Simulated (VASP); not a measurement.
# Si37PO30 (an interface model) in VASP: single point with PBE

Aim: the single point of Si37PO30 (an interface model) with PBE.

All numbers are computed with VASP 6.6.1; they aren't measurements. Logs are shortened: lines on timing, memory, paths and dates and some standing lists are left out, and cuts for length are marked.

### 1 The crystal as given

The cell holds a interface, 68 atoms: a = 7.680 Å, b = 7.680 Å, c = 19.869 Å, α = 101.81°, β = 89.90°, γ = 90.00°.

The cell was built by a generator and needn't be a form met in nature.

### 2 Single point, PBE

INCAR

```
PREC = Accurate ; ENCUT = 400
EDIFF = 1E-6 ; ISMEAR = 0
SIGMA = 0.02 ; LREAL = F
LASPH = T ; NELM = 100
ALGO = Normal ; ISIF = 2
LWAVE = F ; LCHARG = F
GGA = PE ; NELECT = 332
```

KPOINTS

```
Automatic mesh
0
Gamma
  2 2 1
```

POSCAR

```
Si37PO30
1.0
    7.6799969400      0.0000352300      0.0068515500
    0.0000352300      7.6795939000     -0.0789777700
    0.0173134200     -3.8655216700     19.4891854700
P Si O
1 37 30
Direct
    0.4984759300      0.4477038600      0.8653605300
    0.3279103400      0.2377303700      0.0250998800
    0.1709329600      0.7659116300      0.0197232600
    0.7291293000      0.2427706800      0.0057920900
    0.7856863000      0.7178535700      0.0081065800
    0.2509378100      0.5132896600      0.9386390900
    0.2465874400      0.0236059800      0.9273508900
    0.7487396100      0.4489364500      0.9321915400
    0.7650480600      0.9534853100      0.9405056400
    0.5071008600      0.9281282700      0.8694787800
    0.0017974500      0.4352757100      0.8652516800
    0.9954331200      0.9628122600      0.8583371900
    0.5029286600      0.6523039100      0.7915390500
    0.4924134600      0.1528522900      0.8010983400
    0.0050920500      0.6621046600      0.7992778300
    0.9892001300      0.1624827800      0.7852228900
    0.7604855800      0.6277524900      0.7251655300
    0.7288522800      0.1167650800      0.7226381300
    0.2454119600      0.6086149200      0.7247152700
    0.2545963700      0.1212912900      0.7240824600
    0.7465224200      0.8297287800      0.6480352900
    0.7462061500      0.3389420000      0.6591803800
    0.2479007600      0.8311261300      0.6604795200
    0.2520428100      0.3252213800      0.6474985800
    0.0125601000      0.8399046100      0.5864904600
    0.9850316200      0.2504935000      0.5864928300
    0.4824693800      0.7509492700      0.5856434300
    0.5138718300      0.3425979000      0.5840237600
    0.0188501800      0.2915567000      0.1225097000
    0.4868627000      0.7996969600      0.1216325200
    0.2476097000      0.5956491500      0.2108289500
    0.7481342100      0.0934448800      0.2077964900
    0.4991337900      0.3903045700      0.2971805800
    0.9979728400      0.8937148400      0.2975111900
    0.7485980600      0.6881079700      0.3853394100
    0.2482435300      0.1892618800      0.3854156600
    0.9993615200      0.4858237500      0.4733142700
    0.4979832900      0.9866406900      0.4729106700
    0.2759761700      0.4331614000      0.0109652900
    0.1282349700      0.9232121200      0.9795560200
    0.0843556000      0.4819673500      0.1692678500
    0.9085816600      0.1639267400      0.1646199200
    0.5880144000      0.9754037200      0.1654290200
    0.4103321900      0.6630906200      0.1680304300
    0.3426235500      0.4646694600      0.2548980900
    0.1541342100      0.7752197800      0.2543496700
    0.8448575400      0.9651497500      0.2526513100
    0.6510236800      0.2706393900      0.2515511100
    0.5965621600      0.5670839100      0.3411227100
    0.4046592900      0.2589216400      0.3416247800
    0.0925126200      0.0722371700      0.3417713100
    0.9021812800      0.7627191300      0.3417125900
    0.8412058900      0.5500745800      0.4283865600
    0.6543419100      0.8714785900      0.4279141600
    0.3385347800      0.0497878000      0.4283642400
    0.1577529800      0.3748262100      0.4280076600
    0.2035168300      0.2035857500      0.0891076300
    0.8830767900      0.3204993900      0.0622113200
    0.6317370500      0.7082239900      0.0653264900
    0.3147122200      0.8438503600      0.0793489100
    0.5365273900      0.2407143200      0.0457807200
    0.9760977400      0.7283683500      0.0498773600
    0.0631764200      0.6732325100      0.5221250300
    0.9357747800      0.3495961000      0.5221137900
    0.9998354000      0.0302031300      0.5580078900
    0.5657627600      0.1748044100      0.5201849300
    0.4320439400      0.8547804400      0.5229086700
    0.4955657800      0.5314481400      0.5549410500
```

Potentials or basis: VASP PAW PBE potentials, release 64 (P, Si, O).

Launch:

```bash
> cat potpaw_PBE.64/P/POTCAR potpaw_PBE.64/Si/POTCAR potpaw_PBE.64/O/POTCAR > POTCAR
> mpirun -np 1 vasp_std > vasp.out
```

OUTCAR:

```text
PREC = Accurate
   ENCUT = 400
   EDIFF = 1E-6
   ISMEAR = 0
   LREAL = F
   LASPH = T
   NELM = 100
   ISIF = 2
   GGA = PE
   NELECT = 332

 ion  position               nearest neighbor table
   1  0.498  0.448  0.865-   8 2.34  13 2.36  14 2.36   6 2.38
   2  0.328  0.238  0.025-  39 1.63  57 1.65  61 1.65   7 2.36  29 3.03   6 3.04   4 3.11
   3  0.171  0.766  0.020-  40 1.61  60 1.64  62 1.66   6 2.34   5 2.99   7 3.02  30 3.14
   4  0.729  0.243  0.006-  58 1.66  61 1.68   9 2.35   8 2.37   2 3.11
   5  0.786  0.718  0.008-  59 1.65  62 1.68   8 2.31   9 2.47   3 2.99
   6  0.251  0.513  0.939-  39 1.69   3 2.34   1 2.38  11 2.41   2 3.04
   7  0.247  0.024  0.927-  40 1.68  10 2.35   2 2.36  12 2.36   3 3.02
   8  0.749  0.449  0.932-   5 2.31   1 2.34  11 2.34   4 2.37
   9  0.765  0.953  0.941-   4 2.35  12 2.42  10 2.42   5 2.47
  10  0.507  0.928  0.869-   7 2.35  13 2.35  14 2.41   9 2.42
  11  0.002  0.435  0.865-   8 2.34  16 2.36  15 2.38   6 2.41
  12  0.995  0.963  0.858-  16 2.32   7 2.36  15 2.37   9 2.42
  13  0.503  0.652  0.792-  10 2.35   1 2.36  17 2.36  19 2.37
[... 11 lines left out ...]
  25  0.013  0.840  0.586-  63 1.66  65 1.67  23 2.34  21 2.39
  26  0.985  0.250  0.586-  64 1.66  65 1.67  22 2.35  24 2.39
  27  0.482  0.751  0.586-  67 1.66  68 1.67  23 2.33  21 2.39  28 3.14
  28  0.514  0.343  0.584-  66 1.66  68 1.67  22 2.33  24 2.39  27 3.14  38 3.15
  29  0.019  0.292  0.123-  58 1.64  41 1.64  42 1.65  57 1.65   2 3.03
  30  0.487  0.800  0.122-  59 1.63  60 1.64  44 1.64  43 1.64   3 3.14
  31  0.248  0.596  0.211-  45 1.64  46 1.64  41 1.65  44 1.65
  32  0.748  0.093  0.208-  48 1.64  47 1.64  42 1.65  43 1.65
  33  0.499  0.390  0.297-  45 1.64  49 1.64  48 1.64  50 1.64
  34  0.998  0.894  0.298-  46 1.64  47 1.64  52 1.64  51 1.64
  35  0.749  0.688  0.385-  49 1.63  52 1.63  54 1.65  53 1.65
  36  0.248  0.189  0.385-  50 1.63  51 1.64  55 1.65  56 1.65
  37  0.999  0.486  0.473-  63 1.64  64 1.64  56 1.64  53 1.64
  38  0.498  0.987  0.473-  67 1.64  66 1.64  54 1.64  55 1.64  28 3.15
  39  0.276  0.433  0.011-   2 1.63   6 1.69
  40  0.128  0.923  0.980-   3 1.61   7 1.68
  41  0.084  0.482  0.169-  29 1.64  31 1.65
  42  0.909  0.164  0.165-  29 1.65  32 1.65
  43  0.588  0.975  0.165-  30 1.64  32 1.65
  44  0.410  0.663  0.168-  30 1.64  31 1.65
[... 22 lines left out ...]
  67  0.432  0.855  0.523-  38 1.64  27 1.66
  68  0.496  0.531  0.555-  28 1.67  27 1.67

  LATTYP: Found a triclinic cell.
 ALAT       =    10.8611601543
 B/A-ratio  =     0.7071067812
 C/A-ratio  =     2.5016667510
 COS(alpha) =     0.0012764544
 COS(beta)  =     0.4946948501
 COS(gamma) =     0.7071067811

  Lattice vectors:

 A1 = (  -7.6800321700,  -7.6796291300,   0.0721262200)
 A2 = (  -7.6799969400,  -0.0000352300,  -0.0068515500)
 A3 = (  -0.0174191100, -19.1732600300, -19.2522521600)

Analysis of symmetry for initial positions (statically):
=====================================================================
 Subroutine PRICEL returns:
[... 248 lines left out ...]
   EFERMI =   0.00;   METHOD = LEGACY
   ISMEAR =     0;   SIGMA  =   0.02  broadening in eV -4-tet -1-fermi 0-gaus
   EFERMI_NEDOS =   21; number of points for ismear=-14 and -15
   IALGO  =     38    algorithm
   IMIX   =      4    mixing-type and parameters
     AMIX     =   0.40;   BMIX     =  1.00
     AMIX_MAG =   1.60;   BMIX_MAG =  1.00
  volume/ion in A,a.u.               =      16.87       113.84
  Fermi-wavevector in a.u.,A,eV,Ry     =   1.082893  2.046371 15.954972  1.172657
  Thomas-Fermi vector in A             =   2.218946
   LORBIT       =      0    0 simple, 1 ext, 2 COOP (PROOUT), +10 PAW based schemes
   GGA     = PE    functional components
   LHFCALC =     F    Hartree Fock is set to
   AEXX    =    0.0000 exact exchange contribution
   IVDW    =     0    specifies the selected vdW correction
   LEPSILON=     F    determine dielectric tensor
   LRPA    =     F    only Hartree local field effects (RPA)
 non-spin polarized calculation
 Gauss-broadening in eV      SIGMA  =   0.02
  energy-cutoff  :      400.00
  volume of cell :     1147.11
 maximum number of plane-waves:     20859
   NGX = 25   NGY = 25   NGZ = 65

 number of electron     331.9999979 magnetization

 Free energy of the ion-electron system (eV)
  ---------------------------------------------------
  ext. energy  EPLUGINS =         0.00000000
  ---------------------------------------------------
  free energy    TOTEN  =      -475.33852594 eV

  energy without entropy =     -475.33852594  energy(sigma->0) =     -475.33852594

 E-fermi :   3.5538     XC(G=0):  -8.6531

 val. band max:        3.3835682320   @ k =   0.0000   0.0000   0.0000
 cond. band min:       4.0917537737   @ k =   0.0000   0.0000   0.0000
 fundamental gap:      0.7081855416
 Fermi energy:         3.5538100829

 k-point     1 :       0.0000    0.0000    0.0000
  band No.  band energies     occupation
      1     -17.7441      2.00000
      2     -17.4837      2.00000
      3     -17.4483      2.00000
      4     -17.2463      2.00000
      5     -17.2153      2.00000
      6     -17.0653      2.00000
[... 713 lines left out ...]
    177       6.2982      0.00000
    178       6.4182      0.00000
 [bands above 178 left out]

------------------------ aborting loop because EDIFF is reached ----------------------------------------

  FORCE on cell =-STRESS in cart. coord.  units (eV):
  Direction    XX          YY          ZZ          XY          YZ          ZX
  --------------------------------------------------------------------------------------
  -------------------------------------------------------------------------------------
  Total      -46.6337839    -38.0929149    -30.6353235      0.0477407      0.2151641     -0.4218391
  in kB      -65.1336413    -53.2045665    -42.7885109      0.0666797      0.3005208     -0.5891849
  external PRESSURE =     -53.7089062 kB  Pullay stress =       0.0000000 kB

 VOLUME and BASIS-vectors are now :
 -----------------------------------------------------------------------------
  energy-cutoff  :      400.00
  volume of cell :     1147.11
      direct lattice vectors                 reciprocal lattice vectors
     7.679996940  0.000035230  0.006851550     0.130208489 -0.000001791 -0.000116027
     0.000035230  7.679593900 -0.078977770    -0.000023687  0.130481371  0.025879941
     0.017313420 -3.865521670 19.489185470    -0.000045872  0.000528762  0.051415424

 POSITION                                       TOTAL-FORCE (eV/Angst)
 -----------------------------------------------------------------------------------
      3.84329      0.09313     16.83323         0.149199     -0.137991      0.115802
      2.51879      1.72866      0.47265        -0.017596     -0.467766      0.608235
      1.31313      5.80566      0.32507         0.292787      0.400476      0.743527
      5.59982      1.84202      0.09871        -0.091965     -0.292593      0.593729
      6.03423      5.48152      0.10668        -0.313250      0.278199      0.538065
      1.94347      0.31354     18.25449        -0.115874     -0.248469      0.372420
[... 60 lines left out ...]
      3.32718      4.54307     10.12652        -0.000282     -0.265049      0.519786
      3.81557      1.93619     10.77677         0.001512      0.063230      0.250070
 -----------------------------------------------------------------------------------
    total drift:                               -0.003596      0.002940     -0.002038

  FREE ENERGIE OF THE ION-ELECTRON SYSTEM (eV)
  ---------------------------------------------------
  free  energy   TOTEN  =      -475.3385259395 eV

  energy  without entropy=     -475.3385259395  energy(sigma->0) =     -475.33852594
```

Wall time 40 min (1 thread of AMD EPYC 7R43 (Zen 3), shared host); peak memory 0.92 GiB.

What came out:

```
Free energy            : -475.3385 eV
Largest force          : 0.931 eV/Å
Band gap on the k mesh : 0.71 eV, direct
```

Forces in eV/Å, atoms in the order of the input:
```
P    0.149 -0.138  0.116
Si  -0.018 -0.468  0.608
Si   0.293  0.400  0.744
Si  -0.092 -0.293  0.594
Si  -0.313  0.278  0.538
Si  -0.116 -0.248  0.372
Si  -0.130  0.006  0.007
Si  -0.088 -0.015 -0.061
Si   0.090  0.000 -0.048
Si   0.042  0.020  0.394
Si   0.052 -0.048 -0.441
Si   0.003 -0.021  0.005
Si  -0.038  0.076 -0.095
Si  -0.026  0.030 -0.124
Si   0.025  0.091  0.056
Si  -0.004 -0.077  0.045
Si   0.144 -0.199  0.017
Si   0.136  0.191 -0.027
Si  -0.141 -0.220  0.018
Si  -0.121  0.219  0.002
Si  -0.168 -0.007  0.096
Si  -0.051 -0.005 -0.015
Si   0.225 -0.015  0.141
Si   0.049 -0.002 -0.005
Si   0.067 -0.009 -0.531
Si  -0.069  0.123 -0.395
Si  -0.066  0.037 -0.512
Si   0.071 -0.107 -0.424
Si   0.001 -0.040  0.879
Si   0.033  0.028  0.886
Si   0.013  0.012  0.486
Si  -0.016  0.014  0.477
Si   0.005  0.000  0.066
Si   0.001  0.008  0.073
Si  -0.014  0.006 -0.349
Si   0.008 -0.016 -0.342
Si  -0.023 -0.076 -0.790
Si   0.005  0.026 -0.732
O    0.076  0.580 -0.724
O    0.031 -0.039 -0.177
O   -0.098 -0.147 -0.331
O    0.140  0.161 -0.355
O   -0.129 -0.162 -0.335
O    0.101  0.137 -0.330
O   -0.052  0.066 -0.135
O    0.048 -0.070 -0.135
O   -0.045  0.067 -0.139
O    0.050 -0.071 -0.134
O    0.043  0.019  0.070
O   -0.040 -0.017  0.066
O    0.036  0.021  0.066
O   -0.038 -0.021  0.069
O    0.145 -0.088  0.290
O   -0.124  0.082  0.269
O    0.120 -0.087  0.263
O   -0.137  0.107  0.280
O    0.214  0.034 -0.460
O   -0.381  0.127 -0.719
O    0.319 -0.070 -0.572
O   -0.285 -0.068 -0.512
O    0.078  0.084 -0.282
O    0.005 -0.211 -0.400
O   -0.006  0.341  0.617
O    0.008 -0.244  0.503
O    0.003 -0.131  0.272
O   -0.002  0.239  0.473
O    0.000 -0.265  0.520
O    0.002  0.063  0.250
```

Levels at points of the mesh, in eV from the valence-band top:
| k point | band 164 | band 165 | band 166 | band 167 | band 168 | band 169 |
| --- | --- | --- | --- | --- | --- | --- |
| (0.00, 0.00, 0.00) | -0.48 | -0.37 | 0.00 | 0.71 | 0.84 | 1.12 |
| (0.50, 0.00, 0.00) | -0.90 | -0.57 | -0.32 | 0.96 | 1.31 | 1.64 |
| (0.00, 0.50, 0.00) | -0.87 | -0.18 | -0.15 | 0.88 | 1.33 | 1.44 |
| (0.50, 0.50, 0.00) | -1.16 | -0.97 | -0.95 | 1.50 | 1.55 | 1.89 |

Caveat: the cell is charged against a uniform background, so pressure and absolute levels hang on convention; the cutoff is under 1.25 times the usual one of these potentials, so pressure, stress and relaxed cells hold a basis-set (Pulay) error.
